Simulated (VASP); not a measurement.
# HfBH5N (Cmc2_1) in VASP: single point with PBE

Aim: the single point of HfBH5N with PBE.

All numbers are computed with VASP 6.6.1; they aren't measurements. Logs are shortened: lines on timing, memory, paths and dates and some standing lists are left out, and cuts for length are marked.

### 1 The cell of the first run

Symmetry: Cmc2_1, No. 36, orthorhombic system. Conventional cell: a = 6.423 Å, b = 5.675 Å, c = 7.945 Å, α = 90.00°, β = 90.00°, γ = 90.00°. Within 2.5 Å of Hf (site symmetry m) lie 1 B at 1.83 Å and 5 H at 2.38 to 2.48 Å. B (site symmetry m) has 2 H at 1.07 Å within 1.4 Å. Within 1.3 Å of N (site symmetry m) lie 3 H at 0.98 Å. Within 1.4 Å of H (site symmetry 1) lie 1 B at 1.07 Å. H (site symmetry m) has 1 N at 0.98 Å within 1.3 Å. H (site symmetry 1) has 1 N at 0.98 Å within 1.3 Å.

### 2 Single point, PBE

File INCAR:

```
  ALGO = Normal
  EDIFF = 1E-6
  ENCUT = 600
  GGA = PE
  GGA_COMPAT = F
  ISIF = 2
  ISMEAR = -1
  LASPH = T
  LCHARG = F
  LREAL = F
  LWAVE = F
  NBANDS = 37
  NELM = 120
  PREC = Accurate
  SIGMA = 0.0274
```

File KPOINTS:

```
k-points
0
Gamma
  7 7 4
```

File POSCAR:

```
HfBH5N
1.0
    3.2113600000      2.8377370000      0.0000000000
    3.2113600000     -2.8377370000      0.0000000000
    0.0000000000      0.0000000000     -7.9448030000
Hf B N H
2 2 2 10
Direct
    0.6543300000      0.3456700000      0.1549600000
    0.3456700000      0.6543300000      0.6549600000
    0.8555000000      0.1445000000      0.9748000000
    0.1445000000      0.8555000000      0.4748000000
    0.1028000000      0.8972000000      0.0465000000
    0.8972000000      0.1028000000      0.5465000000
    0.9700000000      0.3160000000      0.9080000000
    0.0300000000      0.6840000000      0.4080000000
    0.6840000000      0.0300000000      0.9080000000
    0.3160000000      0.9700000000      0.4080000000
    0.2128990000      0.7871010000      0.9519190000
    0.7871010000      0.2128990000      0.4519190000
    0.0114960000      0.7436000000      0.1160480000
    0.9885040000      0.2564000000      0.6160480000
    0.2564000000      0.9885040000      0.1160480000
    0.7436000000      0.0114960000      0.6160480000
```

Potentials or basis: VASP PAW PBE potentials, release 64 (Hf_pv, B, N, H).

Run with:

```
$ cat potpaw_PBE.64/Hf_pv/POTCAR potpaw_PBE.64/B/POTCAR potpaw_PBE.64/N/POTCAR potpaw_PBE.64/H/POTCAR > POTCAR
$ mpirun -np 1 vasp_std > vasp.out
```

OUTCAR:

```text
EDIFF = 1E-6
   ENCUT = 600
   GGA = PE
   ISIF = 2
   ISMEAR = -1
   LASPH = T
   LREAL = F
   NELM = 120
   PREC = Accurate

 ion  position               nearest neighbor table
   1  0.654  0.346  0.155-   3 1.83   7 2.38   9 2.38   5 2.69
   2  0.346  0.654  0.655-   4 1.83   8 2.38  10 2.38   6 2.69
   3  0.855  0.145  0.975-   7 1.07   9 1.07   5 1.51   1 1.83
   4  0.145  0.855  0.475-   8 1.07  10 1.07   6 1.51   2 1.83
   5  0.103  0.897  0.047-  11 0.98  13 0.98  15 0.98   3 1.51   1 2.69
   6  0.897  0.103  0.547-  12 0.98  14 0.98  16 0.98   4 1.51   2 2.69
   7  0.970  0.316  0.908-   3 1.07   1 2.38
   8  0.030  0.684  0.408-   4 1.07   2 2.38
   9  0.684  0.030  0.908-   3 1.07   1 2.38
  10  0.316  0.970  0.408-   4 1.07   2 2.38
  11  0.213  0.787  0.952-   5 0.98
  12  0.787  0.213  0.452-   6 0.98
  13  0.011  0.744  0.116-   5 0.98
  14  0.989  0.256  0.616-   6 0.98
  15  0.256  0.989  0.116-   5 0.98
  16  0.744  0.011  0.616-   6 0.98

  LATTYP: Found a base centered orthorhombic cell.
 ALAT       =     5.6754740000
 B/A-ratio  =     1.1316623070
 C/A-ratio  =     1.3998483651

  Lattice vectors:

 A1 = (  -3.2113600000,   2.8377370000,   0.0000000000)
 A2 = (   3.2113600000,   2.8377370000,   0.0000000000)
 A3 = (   0.0000000000,   0.0000000000,  -7.9448030000)

Analysis of symmetry for initial positions (statically):
=====================================================================
 Subroutine PRICEL returns:
 Original cell was already a primitive cell.

 Routine SETGRP: Setting up the symmetry group for a
 base centered orthorhombic supercell.

 Subroutine GETGRP returns: Found  4 space group operations
 (whereof  2 operations were pure point group operations)
 out of a pool of  8 trial point group operations.

The static configuration has the point symmetry C_1h.
 The point group associated with its full space group is C_2v.

Analysis of symmetry for dynamics (positions and initial velocities):
=====================================================================
 Subroutine PRICEL returns:
 Original cell was already a primitive cell.

 Routine SETGRP: Setting up the symmetry group for a
 base centered orthorhombic supercell.

 Subroutine GETGRP returns: Found  4 space group operations
 (whereof  2 operations were pure point group operations)
 out of a pool of  8 trial point group operations.

The dynamic configuration has the point symmetry C_1h.
 The point group associated with its full space group is C_2v.

 Subroutine INISYM returns: Found  4 space group operations
 (whereof  2 operations are pure point group operations),
 and found     1 'primitive' translations

----------------------------------------------------------------------------------------

                                     Primitive cell

  volume of cell :     144.8019

  direct lattice vectors                    reciprocal lattice vectors
     3.211360000  2.837737000  0.000000000     0.155697275  0.176196737  0.000000000
     3.211360000 -2.837737000  0.000000000     0.155697275 -0.176196737  0.000000000
     0.000000000  0.000000000 -7.944803000     0.000000000  0.000000000 -0.125868445

  length of vectors
     4.285508643  4.285508643  7.944803000     0.235131732  0.235131732  0.125868445

  position of ions in fractional coordinates (direct lattice)
     0.654330000  0.345670000  0.154960000
     0.345670000  0.654330000  0.654960000
     0.855500000  0.144500000  0.974800000
     0.144500000  0.855500000  0.474800000
     0.102800000  0.897200000  0.046500000
     0.897200000  0.102800000  0.546500000
[... 8 lines left out ...]
     0.256400000  0.988504000  0.116048000
     0.743600000  0.011496000  0.616048000

  ion indices of the primitive-cell ions
   primitive index   ion index
                 1           1
                 2           2
                 3           3
                 4           4
                 5           5
                 6           6
[... 8 lines left out ...]
                15          15
                16          16

----------------------------------------------------------------------------------------

 KPOINTS: k-points

Automatic generation of k-mesh.
 Grid dimensions read from file:
 generate k-points for:    7    7    4

 Generating k-lattice:

  Cartesian coordinates                     Fractional coordinates (reciprocal lattice)
     0.022242468  0.025170962  0.000000000     0.142857143  0.000000000  0.000000000
     0.022242468 -0.025170962  0.000000000     0.000000000  0.142857143  0.000000000
     0.000000000  0.000000000 -0.031467111     0.000000000  0.000000000  0.250000000

  Length of vectors
     0.033590247  0.033590247  0.031467111

  Shift w.r.t. Gamma in fractional coordinates (k-lattice)
     0.000000000  0.000000000  0.000000000

 Subroutine IBZKPT returns following result:
 ===========================================

 Found     48 irreducible k-points:

 Following reciprocal coordinates:
            Coordinates               Weight
  0.000000  0.000000  0.000000      1.000000
  0.142857  0.000000  0.000000      4.000000
  0.285714  0.000000  0.000000      4.000000
  0.428571 -0.000000  0.000000      4.000000
  0.142857  0.142857  0.000000      2.000000
  0.285714  0.142857  0.000000      4.000000
[... 16 lines left out ...]
  0.428571  0.142857  0.250000      8.000000
 -0.428571  0.142857  0.250000      8.000000
 [... further k-points ...]
   k-points           NKPTS =     48   k-points in BZ     NKDIM =     48   number of bands    NBANDS=     37
   number of dos      NEDOS =    301   number of ions     NIONS =     16
   total plane-waves  NPLWV =  82944
   dimension x,y,z NGX =    36 NGY =   36 NGZ =   64
   dimension x,y,z NGXF=    72 NGYF=   72 NGZF=  128
   ions per type =               2   2   2  10
   NGX,Y,Z   is equivalent  to a cutoff of  13.97, 13.97, 13.39 a.u.
   NGXF,Y,Z  is equivalent  to a cutoff of  27.93, 27.93, 26.78 a.u.
 SYSTEM =  unknown system
   PREC   = accura    normal or accurate (medium, high low for compatibility)
   ISTART =      0    job   : 0-new  1-cont  2-samecut
   ICHARG =      2    charge: 1-file 2-atom 10-const
   ISPIN  =      1    spin polarized calculation?
   LNONCOLLINEAR =      F non collinear calculations
   LSORBIT =      F    spin-orbit coupling
   LASPH  =      T    aspherical Exc in radial PAW
   ENCUT  =  600.0 eV  44.10 Ry    6.64 a.u.   8.56  8.56 15.87*2*pi/ulx,y,z
   NELM   =    120;   NELMIN=  2; NELMDL= -5     # of ELM steps
   EDIFF  = 0.1E-05   stopping-criterion for ELM
   LREAL  =      F    real-space projection
   EDIFFG = 0.1E-04   stopping-criterion for IOM
   NSW    =      0    number of steps for IOM
   IBRION =     -1    ionic relax: 0-MD 1-quasi-New 2-CG
   NFREE  =      0    steps in history (QN), initial steepest desc. (CG)
   ISIF   =      2    stress and relaxation
   ISYM   =      2    0-nonsym 1-usesym 2-fastsym
   POTIM  = 0.5000    time-step for ionic-motion
   TEBEG  =    0.0;   TEEND  =   0.0 temperature during run
   PSTRESS=    0.0 pullay stress
   NELECT =      46.0000    total number of electrons
   NUPDOWN=      -1.0000    fix difference up-down
   EMIN   =  10.00;   EMAX   =-10.00  energy-range for DOS
   EFERMI =   0.00;   METHOD = LEGACY
   ISMEAR =    -1;   SIGMA  =   0.03  broadening in eV -4-tet -1-fermi 0-gaus
   EFERMI_NEDOS =   21; number of points for ismear=-14 and -15
   IALGO  =     38    algorithm
   IMIX   =      4    mixing-type and parameters
     AMIX     =   0.40;   BMIX     =  1.00
     AMIX_MAG =   1.60;   BMIX_MAG =  1.00
  volume/ion in A,a.u.               =       9.05        61.07
  Fermi-wavevector in a.u.,A,eV,Ry     =   1.117042  2.110903 16.977104  1.247782
  Thomas-Fermi vector in A             =   2.253661
   LORBIT       =      0    0 simple, 1 ext, 2 COOP (PROOUT), +10 PAW based schemes
   GGA     = PE    functional components
   LHFCALC =     F    Hartree Fock is set to
   AEXX    =    0.0000 exact exchange contribution
   IVDW    =     0    specifies the selected vdW correction
   LEPSILON=     F    determine dielectric tensor
   LRPA    =     F    only Hartree local field effects (RPA)
 non-spin polarized calculation
  energy-cutoff  :      600.00
  volume of cell :      144.80
 maximum number of plane-waves:      4854
 NGX is ok and might be reduce to    36
   NGX = 17   NGY = 17   NGZ = 31

 number of electron      46.0000001 magnetization

 Free energy of the ion-electron system (eV)
  ---------------------------------------------------
  ext. energy  EPLUGINS =         0.00000000
  ---------------------------------------------------
  free energy    TOTEN  =       -70.28081700 eV

  energy without entropy =      -70.26142661  energy(sigma->0) =      -70.27112181

 E-fermi :   3.2692     XC(G=0):  -9.2458

 val. band max:        3.2652750579   @ k =  -0.2857   0.2857   0.2500
 cond. band min:       3.2716129569   @ k =  -0.2857   0.1429   0.5000
 fundamental gap:      0.0063378990
 Fermi energy:         3.2691584995

 k-point     1 :       0.0000    0.0000    0.0000
  band No.  band energies     occupation
      1     -28.2573      2.00000
      2     -28.2525      2.00000
      3     -28.1866      2.00000
      4     -28.1865      2.00000
      5     -28.1805      2.00000
      6     -28.1728      2.00000
[... 27 lines left out ...]
     34       8.5963      0.00000
     35       8.8730      0.00000

 k-point     2 :       0.1429    0.0000    0.0000
  band No.  band energies     occupation
      1     -28.2581      2.00000
      2     -28.2533      2.00000
      3     -28.1887      2.00000
      4     -28.1883      2.00000
      5     -28.1806      2.00000
      6     -28.1733      2.00000
[... 27 lines left out ...]
     34       8.0946      0.00000
     35       8.5282      0.00000
[... 796 lines left out ...]
     34       7.3328      0.00000
     35       7.9729      0.00000

 k-point    24 :      -0.4286    0.1429    0.2500
  band No.  band energies     occupation
      1     -28.2620      2.00000
      2     -28.2588      2.00000
      3     -28.1985      2.00000
      4     -28.1972      2.00000
      5     -28.1795      2.00000
      6     -28.1759      2.00000
[... 27 lines left out ...]
     34       7.5051      0.00000
     35       8.0699      0.00000

 [... further k-points ...]

 [bands above 35 left out]

------------------------ aborting loop because EDIFF is reached ----------------------------------------

  FORCE on cell =-STRESS in cart. coord.  units (eV):
  Direction    XX          YY          ZZ          XY          YZ          ZX
  --------------------------------------------------------------------------------------
  -------------------------------------------------------------------------------------
  Total       27.4634652     27.1790913     36.4752805      0.0000000      0.0000000      0.0000000
  in kB      303.8726765    300.7261888    403.5849452      0.0000000      0.0000000      0.0000000
  external PRESSURE =     336.0612702 kB  Pullay stress =       0.0000000 kB

 VOLUME and BASIS-vectors are now :
 -----------------------------------------------------------------------------
  energy-cutoff  :      600.00
  volume of cell :      144.80
      direct lattice vectors                 reciprocal lattice vectors
     3.211360000  2.837737000  0.000000000     0.155697275  0.176196737  0.000000000
     3.211360000 -2.837737000  0.000000000     0.155697275 -0.176196737  0.000000000
     0.000000000  0.000000000 -7.944803000     0.000000000  0.000000000 -0.125868445

 POSITION                                       TOTAL-FORCE (eV/Angst)
 -----------------------------------------------------------------------------------
      3.21136      0.87590     -1.23113         0.000000     -6.519684     -7.136148
      3.21136     -0.87590     -5.20353         0.000000      6.519684     -7.136148
      3.21136      2.01763     -7.74459         0.000000      6.279130      3.258018
      3.21136     -2.01763     -3.77219         0.000000     -6.279130      3.258018
      3.21136     -2.25430     -0.36943         0.000000     -2.022812      0.520734
      3.21136      2.25430     -4.34183         0.000000      2.022812      0.520734
[... 8 lines left out ...]
      3.99783     -2.07752     -0.92198         2.329832      0.708412     -1.655524
      2.42489      2.07752     -4.89438        -2.329832     -0.708412     -1.655524
 -----------------------------------------------------------------------------------
    total drift:                                0.000000      0.000000     -0.000780

  FREE ENERGIE OF THE ION-ELECTRON SYSTEM (eV)
  ---------------------------------------------------
  free  energy   TOTEN  =       -70.2808170005 eV

  energy  without entropy=      -70.2614266142  energy(sigma->0) =      -70.27112181
```

Run time: 5.1 min. Hardware: 1 thread of Intel Xeon 8481C, shared host; peak memory 0.45 GiB.

Results:

- Free energy: -70.2808 eV
- Pressure: 33.6 GPa
- Largest force: 9.666 eV/Å
- Band gap on the k mesh: zero (bands 23 and 24 overlap by 0.65 eV)

Forces on the atoms (eV/Å):
```
Hf   0.000 -6.520 -7.136
Hf   0.000  6.520 -7.136
B    0.000  6.279  3.258
B    0.000 -6.279  3.258
N    0.000 -2.023  0.521
N    0.000  2.023  0.521
H    3.756 -1.131  2.206
H   -3.756  1.131  2.206
H   -3.756 -1.131  2.206
H    3.756  1.131  2.206
H    0.000  2.435  2.257
H    0.000 -2.435  2.257
H   -2.330  0.708 -1.656
H    2.330 -0.708 -1.656
H    2.330  0.708 -1.656
H   -2.330 -0.708 -1.656
```

Stress tensor (GPa, compression positive):
```
30.39  0.00  0.00
 0.00 30.07  0.00
 0.00  0.00 40.36
```

Caveat: the stress differs along the axes, from 30 to 40 GPa; spin-orbit coupling is left out, which moves the levels of the heavy elements; forces of over 1 eV/Å act on the atoms, so gaps and moduli don't describe the material at rest.
